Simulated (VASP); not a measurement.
**From VASP inputs to the unnamed code: ScAs (zincblende)**

INCAR

```
NSW = 40
PREC = Accurate
LASPH = .TRUE.
EDIFF = 1E-7
IBRION = 2
ISIF = 3
LCHARG = .FALSE.
LREAL = .FALSE.
SIGMA = 0.02
ENCUT = 600
ISMEAR = -1
GGA = PS
NBANDS = 15
NELM = 120
EDIFFG = -5E-3
LWAVE = .FALSE.
```

KPOINTS

```
KPOINTS created by Atomic Simulation Environment
0
Gamma
6 6 6
0 0 0
```

POSCAR

```
Sc As
 1.0000000000000000
     0.0000000000000000    3.0574741634040650    3.0574741634040650
     3.0574741634040650   -0.0000000000000000    3.0574741634040650
     3.0574741634040650    3.0574741634040650    0.0000000000000000
 Sc  As
   1   1
Cartesian
  0.0000000000000000  0.0000000000000000 -0.0000000000000000
  1.5287370817020325  1.5287370817020325  1.5287370817020325
```

VASP ran with the recommended PBE PAW datasets (16 valence electrons in the cell).

Question: Write an unnamed-code input for this cell and level of theory.

Answer: 

```yaml
crystal:
  lattice:
    - [0.0, 3.0574741634, 3.0574741634]
    - [3.0574741634, 0.0, 3.0574741634]
    - [3.0574741634, 3.0574741634, 0.0]
  atoms:
    - { symbol: Sc, position: [0.0, 0.0, 0.0] }
    - { symbol: As, position: [0.25, 0.25, 0.25] }
kpoints:
  mp_grid: { grid: [6, 6, 6] }
hamiltonian:
  xc: pbesol
scf:
  occupations: { method: fermi_dirac, width: 0.02 }
relax:
  f_tol: 0.005
  cell: {}
```

Other inputs would serve too.

```
                                              VASP                unnamed
relaxed cell vector lengths  4.276, 4.276, 4.276 Å  4.270, 4.270, 4.270 Å
        relaxed cell volume               55.29 Å³               55.07 Å³
```

The two codes use different PAW datasets and cutoffs. VASP's cell holds 16 valence electrons and the unnamed code's 26.

Cost: the PBEsol relaxation behind this (2 atoms in its input) took 27 s on one MPI rank of Intel Xeon Platinum 8488C. Command: `mpirun -np 1 vasp_std`. The host was shared with other jobs, which can slow a run.
